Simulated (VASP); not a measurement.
VASP runs on MgO (rock salt) share one base input (PBE GGA, plane waves, VASP's PBE PAW potentials (set 64)) and change the settings named in each case.

INCAR:
```
SYSTEM = MgO
PREC = Accurate; ENCUT = 520; LREAL = .FALSE.
LASPH = .TRUE.
EDIFF = 1E-6; NELM = 100; ALGO = Normal
ISMEAR = 0; SIGMA = 0.05
GGA = PE
ISIF = 2
LWAVE = .FALSE.; LCHARG = .FALSE.
```

**KPOINTS**
```
Automatic
0
gamma
 10 10 10
0 0 0
```

File POSCAR:
```
MgO
4.29420
  0.0000000000   0.5000000000   0.5000000000
  0.5000000000   0.0000000000   0.5000000000
  0.5000000000   0.5000000000   0.0000000000
Mg O
1 1
Direct
  0.0000000000   0.0000000000   0.0000000000
  0.5000000000   0.5000000000   0.5000000000
```

POTCAR, in this order: Mg O (PBE.64 set). Program: vasp_std.

| change | E(σ→0) (eV/atom) | gap on the mesh (eV) | −TS (eV) |
|---|---|---|---|
| base run | -5.9514 | 4.18 | 0.0000 |
| NELECT = 7.5 | -6.4758 | 0.00 | -0.0028 |
| NELECT = 7.9 | -6.0806 | 0.00 | -0.0008 |
| NELECT = 7.98 | -5.9786 | 0.00 | -0.0006 |
| NELECT = 8.02 | ? | 0.00 | -0.0001 |
| NELECT = 8.1 | -5.5371 | 0.00 | -0.0008 |
| NELECT = 8.5 | ? | 0.00 | -0.0013 |

Task: Fill in the missing entries.

Result: 
- NELECT = 8.5, E(σ→0) (eV/atom): -3.5798
- NELECT = 8.02, E(σ→0) (eV/atom): -5.8761

Charged cells carry a uniform compensating background. Their energies depend on the zero chosen for the average potential, so the fall on removing electrons doesn't mean that the charged crystal is more stable. Their −TS depends on which few mesh points are partly filled, and isn't converged with the k-mesh.

Left out are runs that ran out of time, are held back, or changed the cell or the kind of run, fixed moments of cells without a moment, rows past the twelfth, gaps on odd meshes, pressures of charged cells and columns that move by less than the noise.

The compound is MgO in the rock salt structure. The cell was not relaxed at this level.
